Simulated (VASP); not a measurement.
# ZrSn3O8 (Pmm2) in VASP: single point with PBEsol

Aim: the single point of ZrSn3O8 with PBEsol.

All numbers are computed with VASP 6.6.1; they aren't measurements. Logs are shortened: lines on timing, memory, paths and dates and some standing lists are left out, and cuts for length are marked.

**1. The cell of the first run**

The structure is orthorhombic, space group Pmm2 (No. 25). The conventional cell has a = 3.517 Å, b = 7.242 Å, c = 5.367 Å, α = 90.00°, β = 90.00°, γ = 90.00°. Sn (site symmetry m) has 8 O at 2.03 to 2.52 Å within 2.7 Å. Sn (site symmetry mm2) has 8 O at 2.02 to 2.56 Å within 2.7 Å. Zr (site symmetry mm2) has 8 O at 2.01 to 2.44 Å within 2.7 Å. Within 2.7 Å of O (site symmetry mm2) lie 2 Sn at 2.05 Å and 2 Zr at 2.44 Å and 5 O at 2.62 to 2.66 Å. Within 2.7 Å of O (site symmetry m) lie 3 Sn at 2.02 to 2.43 Å and 1 Zr at 2.08 Å and 6 O at 2.62 to 2.69 Å. Within 2.7 Å of O (site symmetry m) lie 3 Sn at 2.03 to 2.56 Å and 1 Zr at 2.42 Å and 6 O at 2.58 to 2.69 Å. Within 2.7 Å of O (site symmetry mm2) lie 2 Zr at 2.01 Å and 2 Sn at 2.50 Å and 5 O at 2.58 to 2.66 Å. O (site symmetry mm2) has 4 Sn at 2.04 to 2.42 Å and 6 O at 2.62 to 2.69 Å within 2.7 Å.

**2. Single point, PBEsol**

File INCAR:

```
SYSTEM = ZrSn3O8
PREC     = Accurate       ! precision mode
ENCUT    = 520            ! plane-wave cutoff, eV
EDIFF    = 1E-6           ! SCF threshold, eV
ISMEAR   = -1             ! smearing method
SIGMA    = 0.02           ! smearing width, eV
LREAL    = .False.        ! projectors in reciprocal space
LASPH    = .True.         ! aspherical terms in the spheres
NELM     = 80             ! most SCF steps
ALGO     = Normal         ! electronic algorithm
ISIF     = 2              ! what is computed and relaxed
LWAVE    = .False.        ! write WAVECAR
LCHARG   = .False.        ! write CHGCAR
GGA      = PS             ! functional
NBANDS   = 63             ! bands
```

File KPOINTS:

```
regular mesh
0
Gamma
  6 4 4
  0 0 0
```

File POSCAR:

```
ZrSn3O8
1.0
    3.5173374132      0.0000000000      0.0000000000
    0.0000000000      7.2421197892      0.0000000000
    0.0000000000      0.0000000000      5.3672030349
Sn Zr O
3 1 8
Direct
    0.5000000000      0.2489636527      0.4945068468
    0.5000000000      0.7510363473      0.4945068468
    0.0000000000      0.5000000000      0.0103661513
    0.0000000000      0.0000000000     -0.0029581975
    0.5000000000      0.0000000000      0.3111830880
    0.0000000000      0.2516997567      0.1834118411
    0.0000000000      0.2417339573      0.6846939803
    0.5000000000      0.0000000000      0.8163803570
    0.5000000000      0.5000000000      0.3208297712
    0.0000000000      0.7483002433      0.1834118411
    0.0000000000      0.7582660427      0.6846939803
    0.5000000000      0.5000000000      0.8189734934
```

Potentials or basis: VASP PAW PBE potentials, release 64 (Sn_d, Zr_sv, O).

Started as:

```sh
cat potpaw_PBE.64/Sn_d/POTCAR potpaw_PBE.64/Zr_sv/POTCAR potpaw_PBE.64/O/POTCAR > POTCAR
mpirun -np 1 vasp_std > vasp.out
```

OUTCAR:

```text
SYSTEM = ZrSn3O8
   PREC = Accurate
   ENCUT = 520
   EDIFF = 1E-6
   ISMEAR = -1
   LREAL = .False.
   LASPH = .True.
   NELM = 80
   ISIF = 2
   GGA = PS

 ion  position               nearest neighbor table
   1  0.500  0.249  0.495-   7 2.03   7 2.03   9 2.04   5 2.05   6 2.43   6 2.43   8 2.50  12 2.52
                             2 3.61   3 3.63   3 3.63   2 3.64   4 3.67   4 3.67   4 3.69   4 3.69
   2  0.500  0.751  0.495-  11 2.03  11 2.03   9 2.04   5 2.05  10 2.43  10 2.43   8 2.50  12 2.52
                             1 3.61   3 3.63   3 3.63   1 3.64   4 3.67   4 3.67   4 3.69   4 3.69
   3  0.000  0.500  0.010-   6 2.02  10 2.02  12 2.04  12 2.04   9 2.42   9 2.42  11 2.56   7 2.56
                             4 3.62   4 3.62   1 3.63   2 3.63   1 3.63   2 3.63   2 3.75   1 3.75
   4  0.000  0.000  0.997-   8 2.01   8 2.01  10 2.08   6 2.08  11 2.42   7 2.42   5 2.44   5 2.44
                             3 3.62   3 3.62   1 3.67   2 3.67   1 3.67   2 3.67   2 3.69   1 3.69
   5  0.500  0.000  0.311-   1 2.05   2 2.05   4 2.44   4 2.44
   6  0.000  0.252  0.183-   3 2.02   4 2.08   1 2.43   1 2.43
   7  0.000  0.242  0.685-   1 2.03   1 2.03   4 2.42   3 2.56
   8  0.500  0.000  0.816-   4 2.01   4 2.01   1 2.50   2 2.50
   9  0.500  0.500  0.321-   1 2.04   2 2.04   3 2.42   3 2.42
  10  0.000  0.748  0.183-   3 2.02   4 2.08   2 2.43   2 2.43
  11  0.000  0.758  0.685-   2 2.03   2 2.03   4 2.42   3 2.56
  12  0.500  0.500  0.819-   3 2.04   3 2.04   1 2.52   2 2.52

  LATTYP: Found a simple orthorhombic cell.
 ALAT       =     3.5173374132
 B/A-ratio  =     1.5259278268
 C/A-ratio  =     2.0589778399

  Lattice vectors:

 A1 = (  -3.5173374132,   0.0000000000,   0.0000000000)
 A2 = (   0.0000000000,   0.0000000000,   5.3672030349)
 A3 = (   0.0000000000,   7.2421197892,   0.0000000000)

Analysis of symmetry for initial positions (statically):
=====================================================================
 Subroutine PRICEL returns:
 Original cell was already a primitive cell.

 Routine SETGRP: Setting up the symmetry group for a
 simple orthorhombic supercell.

 Subroutine GETGRP returns: Found  4 space group operations
 (whereof  4 operations were pure point group operations)
 out of a pool of  8 trial point group operations.

The static configuration has the point symmetry C_2v.

Analysis of symmetry for dynamics (positions and initial velocities):
=====================================================================
 Subroutine PRICEL returns:
 Original cell was already a primitive cell.

 Routine SETGRP: Setting up the symmetry group for a
 simple orthorhombic supercell.

 Subroutine GETGRP returns: Found  4 space group operations
 (whereof  4 operations were pure point group operations)
 out of a pool of  8 trial point group operations.

The dynamic configuration has the point symmetry C_2v.

 Subroutine INISYM returns: Found  4 space group operations
 (whereof  4 operations are pure point group operations),
 and found     1 'primitive' translations

----------------------------------------------------------------------------------------

                                     Primitive cell

  volume of cell :     136.7186

  direct lattice vectors                    reciprocal lattice vectors
     3.517337413  0.000000000  0.000000000     0.284305963  0.000000000  0.000000000
     0.000000000  7.242119789  0.000000000     0.000000000  0.138081118  0.000000000
     0.000000000  0.000000000  5.367203035     0.000000000  0.000000000  0.186316782

  length of vectors
     3.517337413  7.242119789  5.367203035     0.284305963  0.138081118  0.186316782

  position of ions in fractional coordinates (direct lattice)
     0.500000000  0.248963653  0.494506847
     0.500000000  0.751036347  0.494506847
     0.000000000  0.500000000  0.010366151
     0.000000000  0.000000000  0.997041803
     0.500000000  0.000000000  0.311183088
     0.000000000  0.251699757  0.183411841
     0.000000000  0.241733957  0.684693980
     0.500000000  0.000000000  0.816380357
     0.500000000  0.500000000  0.320829771
     0.000000000  0.748300243  0.183411841
     0.000000000  0.758266043  0.684693980
     0.500000000  0.500000000  0.818973493

  ion indices of the primitive-cell ions
   primitive index   ion index
                 1           1
                 2           2
                 3           3
                 4           4
                 5           5
                 6           6
                 7           7
                 8           8
                 9           9
                10          10
                11          11
                12          12

----------------------------------------------------------------------------------------

 KPOINTS: regular mesh

Automatic generation of k-mesh.
 Grid dimensions read from file:
 generate k-points for:    6    4    4

 Generating k-lattice:

  Cartesian coordinates                     Fractional coordinates (reciprocal lattice)
     0.047384327  0.000000000  0.000000000     0.166666667  0.000000000  0.000000000
     0.000000000  0.034520280  0.000000000     0.000000000  0.250000000  0.000000000
     0.000000000  0.000000000  0.046579196     0.000000000  0.000000000  0.250000000

  Length of vectors
     0.047384327  0.034520280  0.046579196

  Shift w.r.t. Gamma in fractional coordinates (k-lattice)
     0.000000000  0.000000000  0.000000000

 Subroutine IBZKPT returns following result:
 ===========================================

 Found     36 irreducible k-points:

 Following reciprocal coordinates:
            Coordinates               Weight
  0.000000  0.000000  0.000000      1.000000
  0.166667  0.000000  0.000000      2.000000
  0.333333  0.000000  0.000000      2.000000
  0.500000  0.000000  0.000000      1.000000
  0.000000  0.250000  0.000000      2.000000
  0.166667  0.250000  0.000000      4.000000
[... 16 lines left out ...]
  0.333333  0.500000  0.250000      4.000000
  0.500000  0.500000  0.250000      2.000000
 [... further k-points ...]
   k-points           NKPTS =     36   k-points in BZ     NKDIM =     36   number of bands    NBANDS=     63
   number of dos      NEDOS =    301   number of ions     NIONS =     12
   total plane-waves  NPLWV =  60480
   dimension x,y,z NGX =    28 NGY =   54 NGZ =   40
   dimension x,y,z NGXF=    56 NGYF=  108 NGZF=   80
   ions per type =               3   1   8
   NGX,Y,Z   is equivalent  to a cutoff of  13.23, 12.40, 12.39 a.u.
   NGXF,Y,Z  is equivalent  to a cutoff of  26.47, 24.79, 24.78 a.u.
 SYSTEM =  ZrSn3O8
   PREC   = accura    normal or accurate (medium, high low for compatibility)
   ISTART =      0    job   : 0-new  1-cont  2-samecut
   ICHARG =      2    charge: 1-file 2-atom 10-const
   ISPIN  =      1    spin polarized calculation?
   LNONCOLLINEAR =      F non collinear calculations
   LSORBIT =      F    spin-orbit coupling
   LASPH  =      T    aspherical Exc in radial PAW
   ENCUT  =  520.0 eV  38.22 Ry    6.18 a.u.   6.54 13.47  9.98*2*pi/ulx,y,z
   NELM   =     80;   NELMIN=  2; NELMDL= -5     # of ELM steps
   EDIFF  = 0.1E-05   stopping-criterion for ELM
   LREAL  =      F    real-space projection
   EDIFFG = 0.1E-04   stopping-criterion for IOM
   NSW    =      0    number of steps for IOM
   IBRION =     -1    ionic relax: 0-MD 1-quasi-New 2-CG
   NFREE  =      0    steps in history (QN), initial steepest desc. (CG)
   ISIF   =      2    stress and relaxation
   ISYM   =      2    0-nonsym 1-usesym 2-fastsym
   POTIM  = 0.5000    time-step for ionic-motion
   TEBEG  =    0.0;   TEEND  =   0.0 temperature during run
   PSTRESS=    0.0 pullay stress
   NELECT =     102.0000    total number of electrons
   NUPDOWN=      -1.0000    fix difference up-down
   EMIN   =  10.00;   EMAX   =-10.00  energy-range for DOS
   EFERMI =   0.00;   METHOD = LEGACY
   ISMEAR =    -1;   SIGMA  =   0.02  broadening in eV -4-tet -1-fermi 0-gaus
   EFERMI_NEDOS =   21; number of points for ismear=-14 and -15
   IALGO  =     38    algorithm
   IMIX   =      4    mixing-type and parameters
     AMIX     =   0.40;   BMIX     =  1.00
     AMIX_MAG =   1.60;   BMIX_MAG =  1.00
  volume/ion in A,a.u.               =      11.39        76.89
  Fermi-wavevector in a.u.,A,eV,Ry     =   1.484792  2.805850 29.995505  2.204607
  Thomas-Fermi vector in A             =   2.598285
   LORBIT       =      0    0 simple, 1 ext, 2 COOP (PROOUT), +10 PAW based schemes
   GGA     = PS    functional components
   LHFCALC =     F    Hartree Fock is set to
   AEXX    =    0.0000 exact exchange contribution
   IVDW    =     0    specifies the selected vdW correction
   LEPSILON=     F    determine dielectric tensor
   LRPA    =     F    only Hartree local field effects (RPA)
 non-spin polarized calculation
  energy-cutoff  :      520.00
  volume of cell :      136.72
 maximum number of plane-waves:      3708
 NGX is ok and might be reduce to    28
   NGX = 13   NGY = 27   NGZ = 19

 number of electron     101.9999996 magnetization

 Free energy of the ion-electron system (eV)
  ---------------------------------------------------
  ext. energy  EPLUGINS =         0.00000000
  ---------------------------------------------------
  free energy    TOTEN  =       -88.17159882 eV

  energy without entropy =      -88.17159882  energy(sigma->0) =      -88.17159882

 E-fermi :   6.8684     XC(G=0): -11.8990

 val. band max:        6.4539913775   @ k =   0.0000   0.0000   0.5000
 cond. band min:       8.1245070608   @ k =   0.0000   0.0000   0.0000
 fundamental gap:      1.6705156833
 Fermi energy:         6.8684032729

 k-point     1 :       0.0000    0.0000    0.0000
  band No.  band energies     occupation
      1     -40.5514      2.00000
      2     -18.8844      2.00000
      3     -18.8529      2.00000
      4     -18.6136      2.00000
      5     -14.1041      2.00000
      6     -13.8322      2.00000
[... 1573 lines left out ...]
     62      15.6843      0.00000
     63      15.8495      0.00000

 [... further k-points ...]

------------------------ aborting loop because EDIFF is reached ----------------------------------------

  FORCE on cell =-STRESS in cart. coord.  units (eV):
  Direction    XX          YY          ZZ          XY          YZ          ZX
  --------------------------------------------------------------------------------------
  -------------------------------------------------------------------------------------
  Total        0.5909811      0.4898448      0.2669815      0.0000000      0.0000000      0.0000000
  in kB        6.9255844      5.7403896      3.1287007      0.0000000      0.0000000      0.0000000
  external PRESSURE =       5.2648916 kB  Pullay stress =       0.0000000 kB

 VOLUME and BASIS-vectors are now :
 -----------------------------------------------------------------------------
  energy-cutoff  :      520.00
  volume of cell :      136.72
      direct lattice vectors                 reciprocal lattice vectors
     3.517337413  0.000000000  0.000000000     0.284305963  0.000000000  0.000000000
     0.000000000  7.242119789  0.000000000     0.000000000  0.138081118  0.000000000
     0.000000000  0.000000000  5.367203035     0.000000000  0.000000000  0.186316782

 POSITION                                       TOTAL-FORCE (eV/Angst)
 -----------------------------------------------------------------------------------
      1.75867      1.80302      2.65412        -0.000000     -0.000111     -0.001958
      1.75867      5.43910      2.65412        -0.000000      0.000111     -0.001958
      0.00000      3.62106      0.05564         0.000000     -0.000000     -0.004586
      0.00000      0.00000      5.35133         0.000000     -0.000000      0.019419
      1.75867      0.00000      1.67018         0.000000     -0.000000     -0.035835
      0.00000      1.82284      0.98441         0.000000     -0.016074      0.032823
      0.00000      1.75067      3.67489         0.000000      0.001125      0.044478
      1.75867      0.00000      4.38168         0.000000     -0.000000     -0.046991
      1.75867      3.62106      1.72196         0.000000     -0.000000     -0.037171
      0.00000      5.41928      0.98441         0.000000      0.016074      0.032823
      0.00000      5.49145      3.67489         0.000000     -0.001125      0.044478
      1.75867      3.62106      4.39560         0.000000     -0.000000     -0.045521
 -----------------------------------------------------------------------------------
    total drift:                                0.000000      0.000000     -0.001031

  FREE ENERGIE OF THE ION-ELECTRON SYSTEM (eV)
  ---------------------------------------------------
  free  energy   TOTEN  =       -88.1715988223 eV

  energy  without entropy=      -88.1715988223  energy(sigma->0) =      -88.17159882
```

Wall time 5.2 min (1 thread of Intel Xeon Platinum 8488C (Sapphire Rapids), shared host); peak memory 0.38 GiB.

What came out:

* Free energy: -88.1716 eV
* Pressure: 0.5 GPa
* Largest force: 0.047 eV/Å
* Band gap on the k mesh: 1.67 eV, indirect (least direct gap 1.72 eV)

Forces on the atoms (eV/Å):
```
Sn   0.000  0.000 -0.002
Sn   0.000  0.000 -0.002
Sn   0.000  0.000 -0.005
Zr   0.000  0.000  0.019
O    0.000  0.000 -0.036
O    0.000 -0.016  0.033
O    0.000  0.001  0.044
O    0.000  0.000 -0.047
O    0.000  0.000 -0.037
O    0.000  0.016  0.033
O    0.000 -0.001  0.044
O    0.000  0.000 -0.046
```

Stress tensor (GPa, compression positive):
```
0.69 0.00 0.00
0.00 0.57 0.00
0.00 0.00 0.31
```

Caveat: the PAW data sets were made with another functional, which shifts forces and pressure a little; spin-orbit coupling is left out, which moves the levels of the heavy elements.
